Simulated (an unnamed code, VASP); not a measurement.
# Cross-check of Pd between VASP and the unnamed code, part 2 of 3

Aim: how closely do two programs agree when they are given the same cell, functional and k mesh? The cell is taken from a series of runs on this material, whose earlier steps may have relaxed, scaled, displaced or heated it; both programs get it as it stands.

VASP 6.6.1 and the unnamed code.

So far: The starting structure; VASP: zone-centre phonons, PBEsol.

## 2. VASP: zone-centre phonons, PBEsol (continued)

Level of this step: PBEsol; plane waves and PAW (Pd) (VASP).

OUTCAR, selected parts (step 2):

```text
ion  position               nearest neighbor table
   1  0.000  0.000  0.163-   2 2.74   2 2.74   2 2.74   2 2.74
   2  0.500  0.500  0.213-   1 2.74   1 2.74   1 2.74   1 2.74   3 2.76   3 2.76   3 2.76   3 2.76

  LATTYP: Found a simple tetragonal cell.
 ALAT       =     2.6710621907
 C/A-ratio  =    14.7357036528

 Subroutine GETGRP returns: Found 16 space group operations
 (whereof  8 operations were pure point group operations)

The static configuration has the point symmetry C_4v.
 The point group associated with its full space group is D_4h.

 Found     45 irreducible k-points:

   k-points           NKPTS =     45   k-points in BZ     NKDIM =     45   number of bands    NBANDS=     31

   dimension x,y,z NGX =    20 NGY =   20 NGZ =  288
   dimension x,y,z NGXF=    40 NGYF=   40 NGZF=  576

   ENCUT  =  500.0 eV  36.75 Ry    6.06 a.u.   4.87  4.87 71.76*2*pi/ulx,y,z

   NELECT =      50.0000    total number of electrons

 k-points in reciprocal lattice and weights: Automatic mesh
   0.00000000  0.00000000  0.00000000       0.004
   0.06250000  0.00000000  0.00000000       0.016
   0.12500000  0.00000000  0.00000000       0.016
   0.18750000  0.00000000  0.00000000       0.016
   0.25000000  0.00000000  0.00000000       0.016
   0.31250000  0.00000000  0.00000000       0.016
   0.37500000  0.00000000  0.00000000       0.016
   0.43750000  0.00000000  0.00000000       0.016
   0.50000000  0.00000000  0.00000000       0.008
[...]
0.50000000  0.43750000  0.00000000       0.016
   0.50000000  0.50000000  0.00000000       0.004

 average (electrostatic) potential at core
       1 -81.0682       2 -81.5292       3 -81.5878       4 -81.5292       5 -81.0682

 POSITION                                       TOTAL-FORCE (eV/Angst)
 -----------------------------------------------------------------------------------
      0.00000      0.00000      6.40295         0.000000      0.000000      0.012379
      0.00000      1.88873      8.38177         0.000000      0.000000     -0.001603
      0.00000      0.00000     10.39000         0.000000     -0.000000     -0.000000
      0.00000      1.88873     12.39823         0.000000      0.000000      0.001603
      0.00000      0.00000     14.37705        -0.000000     -0.000000     -0.012379
 -----------------------------------------------------------------------------------
    total drift:                               -0.000000      0.000000     -0.000033

 Eigenvectors and eigenvalues of the dynamical matrix
 ----------------------------------------------------

   1 f  =    6.532821 THz    41.046926 2PiTHz  217.911456 cm-1    27.017565 meV
             X         Y         Z           dx          dy          dz
      0.000000  0.000000  6.402949    -0.000000   -0.000000   -0.208019
      0.000000  1.888726  8.381771     0.000000    0.000000    0.516259
      0.000000  0.000000 10.390000    -0.000000   -0.000000   -0.616773
      0.000000  1.888726 12.398229     0.000000    0.000000    0.516259
      0.000000  0.000000 14.377051    -0.000000    0.000000   -0.208019

   2 f  =    5.673573 THz    35.648110 2PiTHz  189.250022 cm-1    23.464002 meV
             X         Y         Z           dx          dy          dz
      0.000000  0.000000  6.402949     0.000000   -0.000000   -0.382602
      0.000000  1.888726  8.381771    -0.000000    0.000000    0.594656
      0.000000  0.000000 10.390000     0.000000   -0.000000   -0.000000
      0.000000  1.888726 12.398229    -0.000000    0.000000   -0.594656
      0.000000  0.000000 14.377051     0.000000   -0.000000    0.382602

   3 f  =    4.394576 THz    27.611937 2PiTHz  146.587284 cm-1    18.174499 meV
             X         Y         Z           dx          dy          dz
      0.000000  0.000000  6.402949    -0.218270   -0.039583   -0.000000
      0.000000  1.888726  8.381771     0.512922    0.093018   -0.000000
      0.000000  0.000000 10.390000    -0.588811   -0.106780    0.000000
      0.000000  1.888726 12.398229     0.512922    0.093018    0.000000
      0.000000  0.000000 14.377051    -0.218270   -0.039583   -0.000000

   4 f  =    4.394576 THz    27.611937 2PiTHz  146.587284 cm-1    18.174499 meV
             X         Y         Z           dx          dy          dz
      0.000000  0.000000  6.402949    -0.039583    0.218270    0.000000
      0.000000  1.888726  8.381771     0.093018   -0.512922   -0.000000
      0.000000  0.000000 10.390000    -0.106780    0.588811   -0.000000
      0.000000  1.888726 12.398229     0.093018   -0.512922   -0.000000
      0.000000  0.000000 14.377051    -0.039583    0.218270    0.000000

   5 f  =    4.237330 THz    26.623927 2PiTHz  141.342102 cm-1    17.524179 meV
             X         Y         Z           dx          dy          dz
      0.000000  0.000000  6.402949    -0.000000    0.000000   -0.506746
      0.000000  1.888726  8.381771     0.000000   -0.000000    0.182762
      0.000000  0.000000 10.390000    -0.000000    0.000000    0.647776
      0.000000  1.888726 12.398229     0.000000   -0.000000    0.182762
      0.000000  0.000000 14.377051     0.000000    0.000000   -0.506746

   6 f  =    3.714678 THz    23.340013 2PiTHz  123.908334 cm-1    15.362669 meV
             X         Y         Z           dx          dy          dz
      0.000000  0.000000  6.402949     0.374301    0.068287   -0.000000
      0.000000  1.888726  8.381771    -0.586339   -0.106970   -0.000000
      0.000000  0.000000 10.390000    -0.000000    0.000000   -0.000000
      0.000000  1.888726 12.398229     0.586339    0.106970   -0.000000
      0.000000  0.000000 14.377051    -0.374301   -0.068287   -0.000000

   7 f  =    3.714678 THz    23.340013 2PiTHz  123.908334 cm-1    15.362669 meV
             X         Y         Z           dx          dy          dz
      0.000000  0.000000  6.402949     0.068287   -0.374301    0.000000
      0.000000  1.888726  8.381771    -0.106970    0.586339    0.000000
      0.000000  0.000000 10.390000     0.000000   -0.000000    0.000000
      0.000000  1.888726 12.398229     0.106970   -0.586339    0.000000
      0.000000  0.000000 14.377051    -0.068287    0.374301   -0.000000

   8 f  =    2.527909 THz    15.883323 2PiTHz   84.321980 cm-1    10.454588 meV
             X         Y         Z           dx          dy          dz
      0.000000  0.000000  6.402949    -0.210949    0.454571    0.000000
      0.000000  1.888726  8.381771     0.070730   -0.152415    0.000000
      0.000000  0.000000 10.390000     0.279624   -0.602558    0.000000
      0.000000  1.888726 12.398229     0.070730   -0.152415   -0.000000
      0.000000  0.000000 14.377051    -0.210949    0.454571   -0.000000

   9 f  =    2.527909 THz    15.883323 2PiTHz   84.321980 cm-1    10.454588 meV
             X         Y         Z           dx          dy          dz
      0.000000  0.000000  6.402949     0.454571    0.210949    0.000000
      0.000000  1.888726  8.381771    -0.152415   -0.070730    0.000000
      0.000000  0.000000 10.390000    -0.602558   -0.279624    0.000000
      0.000000  1.888726 12.398229    -0.152415   -0.070730   -0.000000
      0.000000  0.000000 14.377051     0.454571    0.210949   -0.000000

  10 f  =    2.220907 THz    13.954373 2PiTHz   74.081499 cm-1     9.184931 meV
             X         Y         Z           dx          dy          dz
      0.000000  0.000000  6.402949    -0.000000   -0.000000    0.594656
      0.000000  1.888726  8.381771     0.000000    0.000000    0.382602
      0.000000  0.000000 10.390000     0.000000    0.000000    0.000000
      0.000000  1.888726 12.398229     0.000000    0.000000   -0.382602
      0.000000  0.000000 14.377051    -0.000000   -0.000000   -0.594656

  11 f  =    1.198691 THz     7.531600 2PiTHz   39.984038 cm-1     4.957387 meV
             X         Y         Z           dx          dy          dz
      0.000000  0.000000  6.402949     0.540634   -0.250899    0.000000
      0.000000  1.888726  8.381771     0.345125   -0.160166    0.000000
      0.000000  0.000000 10.390000     0.000000    0.000000    0.000000
      0.000000  1.888726 12.398229    -0.345125    0.160166    0.000000
      0.000000  0.000000 14.377051    -0.540634    0.250899    0.000000

  12 f  =    1.198691 THz     7.531600 2PiTHz   39.984038 cm-1     4.957387 meV
             X         Y         Z           dx          dy          dz
      0.000000  0.000000  6.402949     0.250899    0.540634   -0.000000
      0.000000  1.888726  8.381771     0.160166    0.345125   -0.000000
      0.000000  0.000000 10.390000     0.000000   -0.000000   -0.000000
      0.000000  1.888726 12.398229    -0.160166   -0.345125   -0.000000
      0.000000  0.000000 14.377051    -0.250899   -0.540634   -0.000000

  13 f/i=    0.000931 THz     0.005852 2PiTHz    0.031068 cm-1     0.003852 meV
             X         Y         Z           dx          dy          dz
      0.000000  0.000000  6.402949    -0.000000   -0.000000   -0.447143
      0.000000  1.888726  8.381771    -0.000000   -0.000000   -0.447297
      0.000000  0.000000 10.390000    -0.000000   -0.000000   -0.447188
      0.000000  1.888726 12.398229    -0.000000   -0.000000   -0.447297
      0.000000  0.000000 14.377051    -0.000000   -0.000000   -0.447143

  14 f/i=    0.002399 THz     0.015074 2PiTHz    0.080024 cm-1     0.009922 meV
             X         Y         Z           dx          dy          dz
      0.000000  0.000000  6.402949    -0.326914    0.304605   -0.000000
      0.000000  1.888726  8.381771    -0.327216    0.304886   -0.000000
      0.000000  0.000000 10.390000    -0.327714    0.305350   -0.000000
      0.000000  1.888726 12.398229    -0.327216    0.304886   -0.000000
      0.000000  0.000000 14.377051    -0.326914    0.304605   -0.000000

  15 f/i=    0.002399 THz     0.015074 2PiTHz    0.080024 cm-1     0.009922 meV
             X         Y         Z           dx          dy          dz
      0.000000  0.000000  6.402949    -0.304605   -0.326914    0.000000
      0.000000  1.888726  8.381771    -0.304886   -0.327216    0.000000
      0.000000  0.000000 10.390000    -0.305350   -0.327714    0.000000
      0.000000  1.888726 12.398229    -0.304886   -0.327216    0.000000
      0.000000  0.000000 14.377051    -0.304605   -0.326914    0.000000

 ELASTIC MODULI CONTR FROM IONIC RELAXATION (kBar)
 Direction    XX          YY          ZZ          XY          YZ          ZX
 --------------------------------------------------------------------------------
 XX        -271.8950   -271.8950   -377.1496      0.0000     -0.0000     -0.0000
 YY        -271.8950   -271.8950   -377.1496      0.0000     -0.0000     -0.0000
 ZZ        -377.1496   -377.1496   -523.3959      0.0000     -0.0000     -0.0000
 XY           0.0000      0.0000      0.0000      0.0000      0.0000      0.0000
 YZ          -0.0000     -0.0000     -0.0000      0.0000   -130.4907     -0.0000
 ZX          -0.0000     -0.0000     -0.0000      0.0000     -0.0000   -111.1204
 --------------------------------------------------------------------------------
```

(Continued in part 3 of 3.)

[Lines on the potential files, build, host, timing and source positions are cut from VASP's logs without a mark.]

[Logs are printed without paths, hosts, clocks, repeated set-up lines and the standing remarks that a program may print on its own settings, such as how far it seeks lower states.]

[Hosts, paths, dates, database ids (printed as entryN), source tags and the programs' standing remarks are cut or masked in the printed files.]

[VASP runs that did not converge can be left out without a line of their own.]
